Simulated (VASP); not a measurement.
Method: LDA (Ceperley-Alder, Perdew-Zunger), VASP's LDA PAW potentials (set 64) (plane waves; VASP 6.6.1).

VASP ran on this input.

**KPOINTS**
```
Automatic
0
G
  5 5 5
0 0 0
```

### POSCAR
```
Fe2B
1
   -2.4947810000     2.4947810000     2.0728270000
    2.4947810000    -2.4947810000     2.0728270000
    2.4947810000     2.4947810000    -2.0728270000
Fe B
4 2
Direct
  0.6675500000   0.1675500000   0.8351000000
  0.3324500000   0.8324500000   0.1649000000
  0.1675500000   0.3324500000   0.5000000000
  0.8324500000   0.6675500000   0.5000000000
  0.2500000000   0.2500000000   0.0000000000
  0.7500000000   0.7500000000   0.0000000000
```

**INCAR**
```
SYSTEM = Fe2B
PREC = Accurate
ENCUT = 400
EDIFF = 1E-6
NELM = 100
ALGO = Normal
LREAL = .FALSE.
LASPH = .TRUE.
ISMEAR = -1
SIGMA = 0.1
LMAXMIX = 4
LWAVE = .FALSE.
LCHARG = .FALSE.
ISIF = 2
ISPIN = 2
LORBIT = 11
```

POTCAR, in this order: Fe B (LDA.64 set). Program: vasp_std. The INCAR's line for the spin-polarised start is left out here.

The run wrote:

OSZICAR:
```
       N       E                     dE             d eps       ncg     rms          rms(c)
DAV:   1     0.249484716673E+03    0.24948E+03   -0.13965E+04  2240   0.135E+03
DAV:   2    -0.421489187733E+02   -0.29163E+03   -0.27317E+03  2232   0.318E+02
DAV:   3    -0.613080746099E+02   -0.19159E+02   -0.17714E+02  2651   0.105E+02
DAV:   4    -0.618704946799E+02   -0.56242E+00   -0.55932E+00  2910   0.185E+01
DAV:   5    -0.618786901532E+02   -0.81955E-02   -0.81843E-02  2758   0.197E+00    0.385E+01
DAV:   6    -0.576500082783E+02    0.42287E+01   -0.61670E+01  3028   0.121E+02    0.174E+01
DAV:   7    -0.545650729909E+02    0.30849E+01   -0.15782E+01  2687   0.609E+01    0.101E+01
DAV:   8    -0.545085649556E+02    0.56508E-01   -0.88301E-01  2858   0.758E+00    0.310E+00
DAV:   9    -0.544313519079E+02    0.77213E-01   -0.98138E-02  2978   0.433E+00    0.116E+00
DAV:  10    -0.544167244718E+02    0.14627E-01   -0.13531E-02  3349   0.111E+00    0.386E-01
DAV:  11    -0.544152183128E+02    0.15062E-02   -0.11074E-03  2807   0.312E-01    0.156E-01
DAV:  12    -0.544151913310E+02    0.26982E-04   -0.11459E-04  2839   0.143E-01    0.788E-02
DAV:  13    -0.544151950160E+02   -0.36850E-05   -0.76622E-05  3526   0.132E-01    0.290E-02
DAV:  14    -0.544151914518E+02    0.35642E-05   -0.12481E-05  2967   0.369E-02    0.157E-02
DAV:  15    -0.544151912060E+02    0.24582E-06   -0.13957E-06  1763   0.147E-02
   1 F= -.54415191E+02 E0= -.54313913E+02  d E =-.202557E+00  mag=     5.3324
```

### OUTCAR
```
------------------------ aborting loop because EDIFF is reached ----------------------------------------
  FORCE on cell =-STRESS in cart. coord.  units (eV):
  Direction    XX          YY          ZZ          XY          YZ          ZX
  --------------------------------------------------------------------------------------
  Total       -3.7782475     -3.7782475     -3.4420676      0.0000000      0.0000000      0.0000000
  in kB     -117.3040695   -117.3040695   -106.8666190      0.0000000      0.0000000      0.0000000
  external PRESSURE =    -113.8249193 kB  Pullay stress =       0.0000000 kB
  volume of cell :       51.60
      direct lattice vectors                 reciprocal lattice vectors
    -2.494781000  2.494781000  2.072827000     0.000000000  0.200418393  0.241216464
     2.494781000 -2.494781000  2.072827000     0.200418393  0.000000000  0.241216464
     2.494781000  2.494781000 -2.072827000     0.200418393  0.200418393  0.000000000
 POSITION                                       TOTAL-FORCE (eV/Angst)
 -----------------------------------------------------------------------------------
      0.83600      3.33078     -0.00000        -0.247314     -0.247314      0.000000
      1.65878     -0.83600      2.07283         0.247314      0.247314     -0.000000
      1.65878      0.83600      0.00000         0.247314     -0.247314     -0.000000
      0.83600      1.65878      2.07283        -0.247314      0.247314     -0.000000
      0.00000      0.00000      1.03641        -0.000000      0.000000     -0.000000
      0.00000      0.00000      3.10924         0.000000     -0.000000     -0.000000
 -----------------------------------------------------------------------------------
    total drift:                                0.000000     -0.000000      0.000000
  FREE ENERGIE OF THE ION-ELECTRON SYSTEM (eV)
  ---------------------------------------------------
  free  energy   TOTEN  =       -54.4151912060 eV

  energy  without entropy=      -54.2126342644  energy(sigma->0) =      -54.31391274

 total charge

# of ion       s       p       d       tot
------------------------------------------
    1        0.494   0.700   6.430   7.625
    2        0.494   0.700   6.430   7.625
    3        0.494   0.700   6.430   7.625
    4        0.494   0.700   6.430   7.625
    5        0.684   1.186   0.000   1.870
    6        0.684   1.186   0.000   1.870
--------------------------------------------------
tot          3.346   5.173  25.722  34.241

 magnetization (x)

# of ion       s       p       d       tot
------------------------------------------
    1       -0.003  -0.016   1.370   1.352
    2       -0.003  -0.016   1.370   1.352
    3       -0.003  -0.016   1.370   1.352
    4       -0.003  -0.016   1.370   1.352
    5       -0.015  -0.053   0.000  -0.068
    6       -0.015  -0.053   0.000  -0.068
--------------------------------------------------
tot         -0.041  -0.169   5.480   5.270
```
(Selected blocks of OUTCAR.)

At this cut-off the stress carries a Pulay error, which pulls relaxed volumes low. The run has a spin-polarised start.

The structure comes from a computed database's Fe2B entry; how it stands against other phases isn't given here. The cell is that entry's with its lattice scaled by 0.98, so its volume is 5.9 % smaller, and it was not relaxed at this level. The k-mesh is coarse (spacing up to 0.39 per Å, 2π included), so the numbers may not be converged in it.
